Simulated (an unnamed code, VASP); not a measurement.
# Cross-check of ZrSe2 between VASP and the unnamed code, part 2 of 2

Aim: how closely do two programs agree when they are given the same cell, functional and k mesh? Of the first pair: The structure shown is the start of the unnamed-code relaxation below; VASP solves that cell, so the two are compared at the walk's first step.

VASP 6.6.1 and the unnamed code.

So far: Starting point; the unnamed code: relaxation, PBEsol; VASP: single point, PBEsol, start cell, pair 1.

## Step 3: VASP: single point, PBEsol, start cell, pair 1 (continued)

Level of this step: PBEsol; plane waves and PAW (Zr_sv, Se) (VASP).

Numbers of over 12 decimals in the logs are rounded to 6 here.

OUTCAR, selected parts (step 3):

```text
ion  position               nearest neighbor table
   1  0.000  0.000  0.311-   3 2.61   3 2.61   3 2.61   2 2.61   2 2.61   2 2.61
   2  0.333  0.667  0.367-   1 2.61   1 2.61   1 2.61
   3  0.333  0.667  0.256-   1 2.61   1 2.61   1 2.61

  LATTYP: Found a hexagonal cell.
 ALAT       =     3.4191000000
 C/A-ratio  =     8.9584276564

 Subroutine GETGRP returns: Found 12 space group operations
 (whereof  6 operations were pure point group operations)

The static configuration has the point symmetry C_3v.
 The point group associated with its full space group is D_3h.

 Found     12 irreducible k-points:

   k-points           NKPTS =     12   k-points in BZ     NKDIM =     12   number of bands    NBANDS=     18

   dimension x,y,z NGX =    24 NGY =   24 NGZ =  200
   dimension x,y,z NGXF=    48 NGYF=   48 NGZF=  400

   ENCUT  =  400.0 eV  29.40 Ry    5.42 a.u.   5.58  5.58 49.95*2*pi/ulx,y,z

   NELECT =      24.0000    total number of electrons

 k-points in reciprocal lattice and weights: Automatic mesh
   0.00000000  0.00000000  0.00000000       0.012
   0.11111111  0.00000000  0.00000000       0.074
   0.22222222  0.00000000  0.00000000       0.074
   0.33333333  0.00000000  0.00000000       0.074
   0.44444444  0.00000000  0.00000000       0.074
   0.11111111  0.11111111  0.00000000       0.074
   0.22222222  0.11111111  0.00000000       0.148
   0.33333333  0.11111111  0.00000000       0.148
   0.44444444  0.11111111  0.00000000       0.074
   0.22222222  0.22222222  0.00000000       0.074
   0.33333333  0.22222222  0.00000000       0.148
   0.33333333  0.33333333  0.00000000       0.025

 dipolmoment           0.000000      0.000000     -0.000004 electrons x Angstroem

 average (electrostatic) potential at core
       1 -86.3444       2 -60.5785       3 -60.5784

 E-fermi :  -3.3622

 k-point     1 :       0.0000    0.0000    0.0000
  band No.  band energies     occupation
    ...
      8      -4.6810      2.00000
      9      -4.5983      2.00000
     10      -4.5983      2.00000
     11      -3.5339      1.99963
     12      -3.5339      1.99963
     13      -2.1325      0.00000
     14       0.5170      0.00000
     15       0.5170      0.00000
     16       0.5262      0.00000
     17       0.5262      0.00000
    ...

 k-point     2 :       0.1111    0.0000    0.0000
  band No.  band energies     occupation
    ...
      8      -5.1495      2.00000
      9      -4.9896      2.00000
     10      -4.4551      2.00000
     11      -3.8309      2.00000
     12      -3.6912      2.00000
     13      -2.2176      0.00000
     14       0.0337      0.00000
     15       0.3476      0.00000
     16       0.3850      0.00000
     17       0.8740      0.00000
    ...

 k-point     3 :       0.2222    0.0000    0.0000
  band No.  band energies     occupation
    ...
      8      -6.1850      2.00000
      9      -5.7461      2.00000
     10      -4.4207      2.00000
     11      -4.1285      2.00000
     12      -4.1156      2.00000
     13      -2.6930      0.00000
     14      -0.1979      0.00000
     15       0.2278      0.00000
     16       0.5297      0.00000
     17       1.5341      0.00000
    ...

  Total        5.8800645      5.8800627      2.2561529     -0.0000000      0.0000000      0.0000000
  in kB       30.3804995     30.3804901     11.6568539     -0.0000000      0.0000000      0.0000000
  external PRESSURE =      24.1392812 kB  Pullay stress =       0.0000000 kB

  energy-cutoff  :      400.00
  volume of cell :      310.10
      direct lattice vectors                 reciprocal lattice vectors
     3.419100000  0.000000000  0.000000000     0.292474628  0.168860331  0.000000000
    -1.709550000  2.961027000  0.000000000     0.000000000  0.337720662  0.000000000
     0.000000000  0.000000000 30.629760000     0.000000000  0.000000000  0.032647987

 POSITION                                       TOTAL-FORCE (eV/Angst)
 -----------------------------------------------------------------------------------
      0.00000      0.00000      9.53673        -0.000000      0.000000     -0.000000
     -0.00000      1.97402     11.24417         0.000000     -0.000000      0.675468
     -0.00000      1.97402      7.82929         0.000000     -0.000000     -0.675468
 -----------------------------------------------------------------------------------
    total drift:                                0.000000     -0.000000     -0.000721

  FREE ENERGIE OF THE ION-ELECTRON SYSTEM (eV)
  ---------------------------------------------------
  free  energy   TOTEN  =       -19.9717871268 eV

  energy  without entropy=      -19.9717833224  energy(sigma->0) =      -19.97178522

 vacuum level on the upper side and lower side of the slab         2.362         2.362

 total charge
# of ion       s       p       d       tot
------------------------------------------
    1        2.187   6.021   1.707   9.914
    2        1.471   2.412   0.042   3.925
    3        1.471   2.412   0.042   3.925
--------------------------------------------------
tot          5.129  10.844   1.790  17.764

[... 3 further parts left out ...]
```

## Step 4: Side by side

Known differences besides the potentials themselves: the unnamed code cuts the interaction across the vacuum, VASP repeats the sheet with a dipole correction (LDIPOL); the data sets hold 44 valence electrons in the unnamed code (on its default PAW (the set named soft_2) files) and 24 in VASP; the cutoff is 420 eV in the unnamed code and 400 eV in VASP; the unnamed code makes its cores anew for this functional, VASP keeps those of its PBE data sets. Total energies have different zeros and are not compared.

Forces (eV/Å; atoms numbered as in POSCAR):

| atom | unnamed code x, y, z | VASP x, y, z |
| --- | --- | --- |
| Zr1 | 0.000, 0.000, 0.000 | 0.000, 0.000, 0.000 |
| Se2 | 0.000, 0.000, 0.632 | 0.000, 0.000, 0.675 |
| Se3 | 0.000, 0.000, -0.632 | 0.000, 0.000, -0.675 |

The forces differ by 21 meV/Å r.m.s., which is 6.5 % of the r.m.s. force of 0.318 eV/Å (both taken over all components). Where the cell holds vacuum, a pressure given here is an average over it and none of the material.

## Step 5: Other set-ups

Further runs change the set-up of one program: the unnamed code's method, potentials or start, or VASP's data sets, cutoff or form of LDA. The table gives that difference for each run.

| run | r.m.s. force difference (meV/Å) |
| --- | --- |
| as above | 21 |
| VASP with the data sets Zr_sv and Se_sv_GW and a cutoff of 620 eV | 4.4 |

## Step 6: unnamed code: relaxation, PBEsol

This run makes the geometry at which the two programs are then compared.

The structure compared here is the end of the unnamed-code relaxation.

This is the run of step 2 again, met here at its other cell.

## Step 7: VASP: single point, PBEsol, relaxed cell, pair 2

The same cell, functional, mesh and smearing now go to VASP, with its own data sets.

INCAR reads:

```
SYSTEM = ZrSe2
PREC = Accurate
ENCUT = 400
EDIFF = 1E-06
NELM = 120
ISMEAR = -1
SIGMA = 0.02
LREAL = .FALSE.
ALGO = Normal
GGA = PS
NBANDS = 18
LASPH = .TRUE.
LORBIT = 11
LWAVE = .FALSE.
LCHARG = .FALSE.
ISIF = 2
LDIPOL = .TRUE.
IDIPOL = 3
DIPOL = 0.5 0.5 0.311
LVHAR = .TRUE.
GGA_COMPAT = .FALSE.
EFERMI = MIDGAP
NELMDL = -8
```

POSCAR reads:

```
ZrSe2
1.0
    3.6441950691      0.0000000000      0.0000000000
   -1.8220975345      3.1559655062      0.0000000000
    0.0000000000      0.0000000000     30.6297604410
Zr Se
1 2
Direct
    0.0000000000      0.0000000000      0.3113549128
    0.3333333333      0.6666666667      0.3662610934
    0.3333333333      0.6666666667      0.2564487321
```

KPOINTS reads:

```
Automatic mesh
0
Gamma
9 9 1
0 0 0
```

PAW data sets: Zr_sv and Se (PBE family, release 64).

Started as:

```
$ mpirun -np 1 vasp_std
```

Output:

```text
[banner, memory and clock lines left out]
running    1 mpi-ranks, on    1 nodes
[...]
[... a notice as in an earlier step ...]

 LDA part: xc-table for (Slater+PW92), standard interpolation
 POSCAR, INCAR and KPOINTS ok, starting setup
[...]
entering main loop
       N       E                     dE             d eps       ncg     rms          rms(c)
DAV:   1     0.147967582904E+03    0.14797E+03   -0.90186E+03   568   0.788E+02
DAV:   2    -0.354951085907E+01   -0.15152E+03   -0.14791E+03   584   0.198E+02
DAV:   3    -0.215083720793E+02   -0.17959E+02   -0.17912E+02   818   0.613E+01
DAV:   4    -0.218579891113E+02   -0.34962E+00   -0.34871E+00   592   0.910E+00
[...]
DAV:  23    -0.203270745307E+02   -0.49883E-05   -0.16682E-07   436   0.974E-04    0.328E-04
DAV:  24    -0.203270768584E+02   -0.23276E-05   -0.67211E-08   402   0.580E-04    0.318E-04
DAV:  25    -0.203270775543E+02   -0.69593E-06   -0.55849E-09   300   0.307E-04
   1 F= -.20327078E+02 E0= -.20327078E+02  d E =-.154077E-08
```

OUTCAR, selected parts (step 7):

```text
  Total        0.0527425      0.0527425      0.0697201      0.0000000     -0.0000000      0.0000000
  in kB        0.2398799      0.2398799      0.3170963      0.0000000     -0.0000000      0.0000000
  external PRESSURE =       0.2656187 kB  Pullay stress =       0.0000000 kB

 POSITION                                       TOTAL-FORCE (eV/Angst)
 -----------------------------------------------------------------------------------
      0.00000      0.00000      9.53673        -0.000000      0.000000      0.000000
     -0.00000      2.10398     11.21849         0.000000     -0.000000      0.034340
     -0.00000      2.10398      7.85496         0.000000     -0.000000     -0.034340
 -----------------------------------------------------------------------------------
    total drift:                                0.000000     -0.000000      0.000051

  FREE ENERGIE OF THE ION-ELECTRON SYSTEM (eV)
  ---------------------------------------------------
  free  energy   TOTEN  =       -20.3270775543 eV

  energy  without entropy=      -20.3270775528  energy(sigma->0) =      -20.32707755

[... 1 part as in an earlier step ...]

[... 2 further parts left out ...]
[key lines of the parts left out:]
E-fermi :  -3.7921
```

## Step 8: Comparison

What differs besides the data sets and the points named for the pairs above, as far as they apply: the data sets hold 44 valence electrons in the unnamed code (on its default PAW (the set named soft_2) files) and 24 in VASP. Total energies have different zeros and are not compared.

Both answers:

| quantity | unnamed code | VASP | difference |
| --- | --- | --- | --- |
| gap on the k mesh (eV) | 0.742 | 0.737 | +0.005 |

The largest component of a force difference here is 32 meV/Å. A gap on the mesh is an upper bound, since the band edges may lie between its points. Where the cell holds vacuum, a pressure given here is an average over it and none of the material.

## Step 9: Summary of results

| Property | Result |
| --- | --- |
| r.m.s. force difference (single point, PBEsol, start cell, pair 1) | 6.5 % of the r.m.s. force |
| r.m.s. force difference (single point, PBEsol, relaxed cell, pair 2) | 15 meV/Å |

The r.m.s. force difference is 6.5 % of the r.m.s. force (single point, PBEsol, start cell, pair 1), beyond the 3 % picked in this series as the mark of a large difference. The data sets hold unlike numbers of valence electrons (44 in the unnamed code and 24 in VASP), so part of the differences may come from the potentials. Single point, PBEsol, start cell, pair 1, VASP with the data sets Zr_sv and Se_sv_GW and a cutoff of 620 eV: r.m.s. force difference goes from 21 to 4.4 meV/Å. What causes the difference of the single point, PBEsol, relaxed cell, pair 2 pair stays open here. How closely two codes agree says nothing of how well the functional describes the real material.

[Lines on the potential files, build, host, timing and source positions are cut from VASP's logs without a mark.]

[Logs are printed without paths, hosts, clocks, repeated set-up lines and the standing remarks that a program may print on its own settings, such as how far it seeks lower states.]

[Hosts, paths, dates, database ids (printed as entryN), source tags and the programs' standing remarks are cut or masked in the printed files.]

[VASP runs that did not converge can be left out without a line of their own.]
